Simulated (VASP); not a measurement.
OSZICAR of a VASP run on ZnF2 (rutile):

File OSZICAR:
```
       N       E                     dE             d eps       ncg     rms          rms(c)
DAV:   1     0.658876977018E+03    0.65888E+03   -0.30711E+04  1512   0.267E+03
DAV:   2     0.479600909990E+02   -0.61092E+03   -0.58885E+03  1630   0.607E+02
DAV:   3    -0.236670436208E+02   -0.71627E+02   -0.71194E+02  1712   0.211E+02
DAV:   4    -0.253181351223E+02   -0.16511E+01   -0.16491E+01  1740   0.343E+01
DAV:   5    -0.253325137361E+02   -0.14379E-01   -0.14377E-01  1726   0.316E+00    0.174E+01
DAV:   6    -0.226076831983E+02    0.27248E+01   -0.80564E+00  2444   0.442E+01    0.109E+01
DAV:   7    -0.227118196594E+02   -0.10414E+00   -0.20651E+00  1530   0.107E+01    0.624E+00
DAV:   8    -0.227294439682E+02   -0.17624E-01   -0.52372E-01  2317   0.169E+01    0.151E+00
DAV:   9    -0.226886941109E+02    0.40750E-01   -0.13374E-01  2477   0.120E+01    0.302E-01
DAV:  10    -0.226912608612E+02   -0.25668E-02   -0.51707E-02  2302   0.354E+00    0.220E-01
DAV:  11    -0.226909301278E+02    0.33073E-03   -0.63260E-03  2279   0.154E+00    0.786E-02
DAV:  12    -0.226910836389E+02   -0.15351E-03   -0.15960E-03  1593   0.299E-01    0.482E-02
DAV:  13    -0.226910353470E+02    0.48292E-04   -0.15986E-04  1999   0.202E-01    0.715E-03
DAV:  14    -0.226910364880E+02   -0.11410E-05   -0.13814E-05  2065   0.951E-02    0.638E-03
DAV:  15    -0.226910362310E+02    0.25700E-06   -0.69880E-06  1643   0.698E-02
   1 F= -.10791595E+02 E0= -.10791595E+02  d E =-.107916E+02
       N       E                     dE             d eps       ncg     rms          rms(c)
DAV:   1    -0.268031060027E+02   -0.41121E+01   -0.87156E+01  1845   0.133E+02    0.183E+01
DAV:   2    -0.220469044798E+02    0.47562E+01   -0.17418E+01  1963   0.481E+01    0.583E+00
DAV:   3    -0.216937791189E+02    0.35313E+00   -0.58743E-01  1946   0.140E+01    0.277E+00
DAV:   4    -0.215833772306E+02    0.11040E+00   -0.16018E-01  2464   0.952E+00    0.414E-01
DAV:   5    -0.215849512081E+02   -0.15740E-02   -0.48477E-02  1834   0.311E+00    0.197E-01
DAV:   6    -0.215851052823E+02   -0.15407E-03   -0.85406E-03  1798   0.775E-01    0.104E-01
DAV:   7    -0.215851461351E+02   -0.40853E-04   -0.23819E-03  2303   0.982E-01    0.773E-02
DAV:   8    -0.215850790609E+02    0.67074E-04   -0.32934E-04  2127   0.262E-01    0.480E-02
DAV:   9    -0.215850469711E+02    0.32090E-04   -0.19411E-04  2102   0.142E-01    0.558E-03
DAV:  10    -0.215850482757E+02   -0.13046E-05   -0.17388E-05  1913   0.505E-02    0.509E-03
DAV:  11    -0.215850488120E+02   -0.53629E-06   -0.24973E-06  1228   0.163E-02
   2 F= -.10782175E+02 E0= -.10782175E+02  d E =0.942019E-02
       N       E                     dE             d eps       ncg     rms          rms(c)
DAV:   1    -0.235073640137E+02   -0.19223E+01   -0.22435E+01  1898   0.682E+01    0.882E+00
DAV:   2    -0.223640417836E+02    0.11433E+01   -0.36806E+00  1812   0.243E+01    0.308E+00
DAV:   3    -0.222588856747E+02    0.10516E+00   -0.19374E-01  1759   0.127E+01    0.155E+00
DAV:   4    -0.222319131275E+02    0.26973E-01   -0.49381E-02  2359   0.453E+00    0.238E-01
DAV:   5    -0.222326883866E+02   -0.77526E-03   -0.14225E-02  1600   0.123E+00    0.816E-02
DAV:   6    -0.222326351171E+02    0.53269E-04   -0.41393E-04  1736   0.227E-01    0.334E-02
DAV:   7    -0.222326712805E+02   -0.36163E-04   -0.22251E-05  2267   0.632E-02    0.295E-02
DAV:   8    -0.222326611760E+02    0.10105E-04   -0.48873E-05  2186   0.873E-02    0.315E-03
DAV:   9    -0.222326615455E+02   -0.36949E-06   -0.22511E-06  1229   0.134E-02
   3 F= -.10888802E+02 E0= -.10888802E+02  d E =-.972072E-01
       N       E                     dE             d eps       ncg     rms          rms(c)
DAV:   1    -0.222222123646E+02    0.10449E-01   -0.87710E-03  1825   0.134E+00    0.177E-01
DAV:   2    -0.222217532310E+02    0.45913E-03   -0.15644E-03  1810   0.486E-01    0.591E-02
DAV:   3    -0.222217147846E+02    0.38446E-04   -0.71341E-05  1860   0.225E-01    0.292E-02
DAV:   4    -0.222217047385E+02    0.10046E-04   -0.16941E-05  2048   0.929E-02    0.438E-03
DAV:   5    -0.222217052910E+02   -0.55251E-06   -0.68692E-06  1445   0.359E-02
   4 F= -.10888777E+02 E0= -.10888777E+02  d E =-.971825E-01
       N       E                     dE             d eps       ncg     rms          rms(c)
DAV:   1    -0.222207916924E+02    0.91305E-03   -0.24281E-01  1488   0.390E+00    0.460E-01
DAV:   2    -0.222191910572E+02    0.16006E-02   -0.87124E-03  1803   0.118E+00    0.270E-01
DAV:   3    -0.222180378538E+02    0.11532E-02   -0.87002E-04  2343   0.424E-01    0.471E-02
DAV:   4    -0.222180315669E+02    0.62869E-05   -0.24702E-04  1689   0.133E-01    0.151E-02
DAV:   5    -0.222180319323E+02   -0.36542E-06   -0.15905E-05  1685   0.461E-02    0.485E-03
DAV:   6    -0.222180321057E+02   -0.17342E-06   -0.20251E-06  1106   0.170E-02
   5 F= -.10889981E+02 E0= -.10889981E+02  d E =-.120333E-02
       N       E                     dE             d eps       ncg     rms          rms(c)
DAV:   1    -0.222164503231E+02    0.15816E-02   -0.44306E-01  1488   0.527E+00    0.621E-01
DAV:   2    -0.222135238528E+02    0.29265E-02   -0.15885E-02  1796   0.158E+00    0.365E-01
DAV:   3    -0.222114173372E+02    0.21065E-02   -0.15871E-03  2364   0.574E-01    0.636E-02
DAV:   4    -0.222114056788E+02    0.11658E-04   -0.45110E-04  1669   0.181E-01    0.203E-02
DAV:   5    -0.222114063846E+02   -0.70582E-06   -0.28745E-05  1670   0.570E-02    0.649E-03
DAV:   6    -0.222114066786E+02   -0.29402E-06   -0.32732E-06  1547   0.192E-02
   6 F= -.10890149E+02 E0= -.10890149E+02  d E =-.137121E-02
       N       E                     dE             d eps       ncg     rms          rms(c)
DAV:   1    -0.222151047269E+02   -0.36983E-02   -0.71406E-02  1488   0.212E+00    0.249E-01
DAV:   2    -0.222146390654E+02    0.46566E-03   -0.25906E-03  1812   0.650E-01    0.146E-01
DAV:   3    -0.222143026268E+02    0.33644E-03   -0.25134E-04  2342   0.228E-01    0.264E-02
DAV:   4    -0.222142996251E+02    0.30017E-05   -0.71043E-05  1715   0.739E-02    0.812E-03
DAV:   5    -0.222142997470E+02   -0.12193E-06   -0.47968E-06  1625   0.279E-02
   7 F= -.10890287E+02 E0= -.10890287E+02  d E =-.150919E-02
       N       E                     dE             d eps       ncg     rms          rms(c)
DAV:   1    -0.222344018350E+02   -0.20102E-01   -0.25181E-01  1488   0.431E+00    0.413E-01
DAV:   2    -0.222328528570E+02    0.15490E-02   -0.10258E-02  1740   0.104E+00    0.207E-01
DAV:   3    -0.222323335297E+02    0.51933E-03   -0.33618E-04  1943   0.421E-01    0.919E-02
DAV:   4    -0.222322265463E+02    0.10698E-03   -0.20136E-04  2244   0.158E-01    0.122E-02
DAV:   5    -0.222322273971E+02   -0.85084E-06   -0.20825E-05  1680   0.675E-02    0.542E-03
DAV:   6    -0.222322276393E+02   -0.24218E-06   -0.14585E-06   942   0.219E-02
   8 F= -.10890936E+02 E0= -.10890936E+02  d E =-.649549E-03
       N       E                     dE             d eps       ncg     rms          rms(c)
DAV:   1    -0.222406900573E+02   -0.84627E-02   -0.52593E-02  1488   0.197E+00    0.189E-01
DAV:   2    -0.222403665957E+02    0.32346E-03   -0.21414E-03  1747   0.476E-01    0.947E-02
DAV:   3    -0.222402580527E+02    0.10854E-03   -0.69923E-05  1943   0.193E-01    0.421E-02
DAV:   4    -0.222402353401E+02    0.22713E-04   -0.42403E-05  2237   0.723E-02    0.561E-03
DAV:   5    -0.222402354576E+02   -0.11751E-06   -0.43175E-06  1475   0.311E-02
   9 F= -.10891055E+02 E0= -.10891055E+02  d E =-.768668E-03
       N       E                     dE             d eps       ncg     rms          rms(c)
DAV:   1    -0.222576817548E+02   -0.17446E-01   -0.20993E-01  1488   0.393E+00    0.376E-01
DAV:   2    -0.222564076882E+02    0.12741E-02   -0.84966E-03  1740   0.944E-01    0.189E-01
DAV:   3    -0.222559763741E+02    0.43131E-03   -0.27789E-04  1958   0.381E-01    0.836E-02
DAV:   4    -0.222558877265E+02    0.88648E-04   -0.16628E-04  2223   0.144E-01    0.111E-02
DAV:   5    -0.222558884665E+02   -0.73992E-06   -0.17397E-05  1672   0.610E-02    0.496E-03
DAV:   6    -0.222558886728E+02   -0.20630E-06   -0.11870E-06   862   0.200E-02
  10 F= -.10890957E+02 E0= -.10890957E+02  d E =-.670489E-03
       N       E                     dE             d eps       ncg     rms          rms(c)
DAV:   1    -0.222456340541E+02    0.10254E-01   -0.10773E-01  1488   0.281E+00    0.270E-01
DAV:   2    -0.222449863153E+02    0.64774E-03   -0.44053E-03  1733   0.664E-01    0.135E-01
DAV:   3    -0.222447677385E+02    0.21858E-03   -0.13851E-04  1957   0.278E-01    0.606E-02
DAV:   4    -0.222447228982E+02    0.44840E-04   -0.86879E-05  2223   0.104E-01    0.806E-03
DAV:   5    -0.222447234966E+02   -0.59831E-06   -0.91761E-06  1585   0.455E-02
  11 F= -.10891073E+02 E0= -.10891073E+02  d E =-.786400E-03
       N       E                     dE             d eps       ncg     rms          rms(c)
DAV:   1    -0.222291881676E+02    0.15535E-01   -0.16851E-01  1488   0.373E+00    0.353E-01
DAV:   2    -0.222279673718E+02    0.12208E-02   -0.94091E-03  1714   0.987E-01    0.148E-01
DAV:   3    -0.222276962940E+02    0.27108E-03   -0.22187E-04  1862   0.473E-01    0.739E-02
DAV:   4    -0.222276246124E+02    0.71682E-04   -0.16029E-04  2281   0.175E-01    0.120E-02
DAV:   5    -0.222276256303E+02   -0.10179E-05   -0.23840E-05  1812   0.890E-02    0.443E-03
DAV:   6    -0.222276257244E+02   -0.94064E-07   -0.19871E-06   980   0.306E-02
  12 F= -.10891365E+02 E0= -.10891365E+02  d E =-.291589E-03
```

Problem. Which electronic solver shows in the log?

Solution. It is blocked Davidson (ALGO = Normal, or the opening steps of other solvers). The INCAR had ALGO = Normal.

Problem. Can the final energy be trusted as converged?

Solution. The run converged. It stopped with EDIFF = 1E-6, NELM = 100, NSW = 40 and EDIFFG = -0.02 after 12 ionic steps (PBE GGA, plane waves, VASP's PBE PAW potentials (set 64)). Energy and stress use the plane-wave basis of the starting cell.

The compound is ZnF2 in the rutile structure. This run relaxes it under an external pressure of 30 GPa. Symmetry was kept, so distortions that lower it aren't found.
